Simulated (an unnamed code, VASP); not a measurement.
# Hf29In10Ga10As20O58 (amorphous HfO2 against InGaAs(110), 11.9 A): VASP beside the unnamed code, part 2 of 2

Aim: how closely do two programs agree when they are given the same cell, functional and k mesh? Of the first pair: The structure shown is the start of the unnamed-code relaxation below; VASP solves that cell, so the two are compared at the walk's first step.

VASP 6.6.1 and the unnamed code.

So far. Step 3 (VASP: single point, PBE, start cell, pair 1): The run ends at a pressure of -0.27 GPa, with forces up to 1.9 eV/Å.

## Step 5: unnamed code: relaxation, PBE

This run makes the geometry at which the two programs are then compared. The cell compared in this pair holds 2317.77 Å³, against 2277.89 Å³ for the pair before.

The structure compared here is the end of the unnamed-code relaxation.

This is the run of step 2 again, met here at its other cell.

## Step 6: VASP: single point, PBE, cell relaxed in part, pair 2

The same cell, functional, mesh and smearing now go to VASP, with its own data sets.

File INCAR:

```
SYSTEM = Hf29In10Ga10As20O58
PREC = Accurate
ENCUT = 600
EDIFF = 1E-06
NELM = 120
ISMEAR = -1
SIGMA = 0.025
LREAL = Auto
ALGO = Normal
GGA = PE
NBANDS = 592
LASPH = .TRUE.
LORBIT = 11
LWAVE = .FALSE.
LCHARG = .FALSE.
ISIF = 2
GGA_COMPAT = .FALSE.
EFERMI = MIDGAP
NCORE = 4
```

File POSCAR:

```
Hf29In10Ga10As20O58
1.0
   11.9000000000      0.0000000000      0.0000000000
    0.0000000000      8.4145700000      0.0000000000
    0.0000000000      0.0000000000     23.1468710000
In As Ga Hf O
10 20 10 29 58
Direct
    0.0063200000      0.0035800000      0.3153000000
    0.2395100000      0.3135800000      0.0299800000
    0.9991500000      0.0159300000      0.1272000000
    0.2639800000      0.2652200000      0.2194900000
    0.2590000000      0.7629900000      0.2192800000
    0.2657500000      0.7801100000      0.3990600000
    0.2403000000      0.2267500000      0.4120900000
    0.5182800000      0.5087400000      0.3128700000
    0.7259800000      0.7542700000      0.4065200000
    0.7164800000      0.2655800000      0.3923700000
    0.1027200000      0.0076900000      0.0268300000
    0.4013100000      0.7819400000      0.1266100000
    0.3903700000      0.2704800000      0.1225900000
    0.1293100000      0.0146300000      0.2190600000
    0.1212200000      0.5120700000      0.2210000000
    0.3764900000      0.2599000000      0.3184900000
    0.3979200000      0.7746600000      0.3081900000
    0.1075900000      0.5736700000      0.0490600000
    0.0989000000      0.9841200000      0.4191200000
    0.1355300000      0.5132000000      0.3906500000
    0.6556500000      0.0026400000      0.0484100000
    0.8685000000      0.7629800000      0.1442400000
    0.8776900000      0.2808500000      0.1347900000
    0.6340100000      0.0242800000      0.2266600000
    0.6291700000      0.5145400000      0.2127400000
    0.8744800000      0.2671000000      0.3105700000
    0.8679900000      0.7501800000      0.3159600000
    0.6287800000      0.5070300000      0.0264000000
    0.5918800000      0.0102500000      0.4070100000
    0.5943800000      0.5083800000      0.4199700000
[... 91 atom lines left out ...]
    0.3487800000      0.1884400000      0.4910800000
    0.1691000000      0.1971900000      0.5765000000
    0.9769100000      0.7131000000      0.6946800000
    0.7861400000      0.8141900000      0.7569400000
    0.9975100000      0.5456300000      0.7964100000
    0.0726000000      0.0594500000      0.6792100000
```

File KPOINTS:

```
Automatic mesh
0
Gamma
1 1 1
0 0 0
```

The projector-augmented-wave data sets are In_d, As, Ga_d, Hf_pv and O (PBE family, release 64).

The run is started by

```bash
$ mpirun -np 16 vasp_gam
```

The program printed:

```text
[... set-up lines as in an earlier step ...]
 entering main loop
       N       E                     dE             d eps       ncg     rms          rms(c)
DAV:   1     0.209077186387E+05    0.20908E+05   -0.49049E+05  1184   0.237E+03
DAV:   2     0.407376110818E+04   -0.16834E+05   -0.16211E+05  1240   0.717E+02
DAV:   3    -0.413202577683E+03   -0.44870E+04   -0.42263E+04  1496   0.300E+02
DAV:   4    -0.113047038069E+04   -0.71727E+03   -0.69705E+03  1752   0.122E+02
[...]
DAV:  19    -0.100808623698E+04    0.20978E-06   -0.12394E-05  1416   0.709E-03    0.128E-02
DAV:  20    -0.100808623925E+04   -0.22613E-05   -0.63675E-06  1320   0.431E-03    0.148E-02
DAV:  21    -0.100808623869E+04    0.56037E-06   -0.16779E-06   888   0.296E-03
   1 F= -.10080862E+04 E0= -.10080862E+04  d E =-.688394E-04
```

Parts of OUTCAR (step 6):

```text
  FREE ENERGIE OF THE ION-ELECTRON SYSTEM (eV)
  ---------------------------------------------------
  free  energy   TOTEN  =     -1008.0862386856 eV

  energy  without entropy=    -1008.0861698462  energy(sigma->0) =    -1008.08620427

[... 1 further part left out ...]
```

The run ends at a pressure of -1.92 GPa, with forces up to 0.27 eV/Å.

## Step 7: Differences

What differs besides the data sets and the points named for the pairs above, as far as they apply: the data sets hold 1662 valence electrons in the unnamed code (on its default PAW (the set named soft_2) files) and 998 in VASP; the cutoff is 420 eV in the unnamed code and 600 eV in VASP (PREC = Accurate, projectors in real space). Total energies have different zeros and are not compared.

Both answers:

```csv
quantity,unnamed code,VASP,difference
pressure (GPa),-0.78,-1.92,+1.13
gap on the k mesh (eV),0.489,0.482,+0.006
```

Forces on 7 of the 127 atoms, those with the largest forces and the largest differences (eV/Å; atoms numbered as in POSCAR):

```csv
atom,"unnamed code x, y, z","VASP x, y, z"
Hf47,"0.001, -0.004, -0.034","-0.106, -0.012, -0.206"
Hf48,"0.002, 0.015, -0.031","-0.069, 0.075, -0.209"
Hf49,"0.018, -0.007, -0.018","-0.061, -0.021, -0.195"
Hf56,"0.013, -0.009, -0.043","0.174, 0.051, -0.104"
Hf68,"-0.012, -0.007, 0.019","-0.107, -0.056, 0.146"
O83,"0.008, 0.015, 0.009","0.111, -0.055, -0.142"
O91,"0.002, -0.002, -0.005","-0.127, 0.148, 0.186"
```

The forces differ by 52 meV/Å r.m.s., where the r.m.s. force is 0.009 eV/Å in the unnamed code and 0.054 eV/Å in VASP: the atoms lie near their places of rest in the unnamed code, so a percentage would say little (all taken over all components). A gap on the mesh is an upper bound, since the band edges may lie between its points; neither run holds spin-orbit coupling, which can move the band edges of a compound of Hf.

## Step 8: Outcome

- r.m.s. force difference (single point, PBE, start cell, pair 1): 12 % of the r.m.s. force
- r.m.s. force difference (single point, PBE, cell relaxed in part, pair 2): 52 meV/Å
- difference in pressure (single point, PBE, cell relaxed in part, pair 2): 1.1 GPa

**Reading.** The r.m.s. force difference is 52 meV/Å (single point, PBE, cell relaxed in part, pair 2), beyond the 12 meV/Å picked in this series as the mark of a large difference. The data sets hold unlike numbers of valence electrons (1662 in the unnamed code and 998 in VASP), so part of the differences may come from the potentials. What causes the difference of the single point, PBE, start cell, pair 1 pair stays open here. By the marks of this series, far apart in the single point, PBE, cell relaxed in part, pair 2 pair: the r.m.s. force difference, 52 meV/Å and the difference in pressure, 1.1 GPa. What causes the difference of the single point, PBE, cell relaxed in part, pair 2 pair stays open here. Such differences can come from data sets, numerical settings and the points named under the comparisons, not from the functional's error against experiment.

[Lines on the potential files, build, host, timing and source positions are cut from VASP's logs without a mark.]

[Logs are printed without paths, hosts, clocks, repeated set-up lines and the standing remarks that a program may print on its own settings, such as how far it seeks lower states.]

[Hosts, paths, dates, database ids (printed as entryN), source tags and the programs' standing remarks are cut or masked in the printed files.]

[VASP runs that did not converge can be left out without a line of their own.]
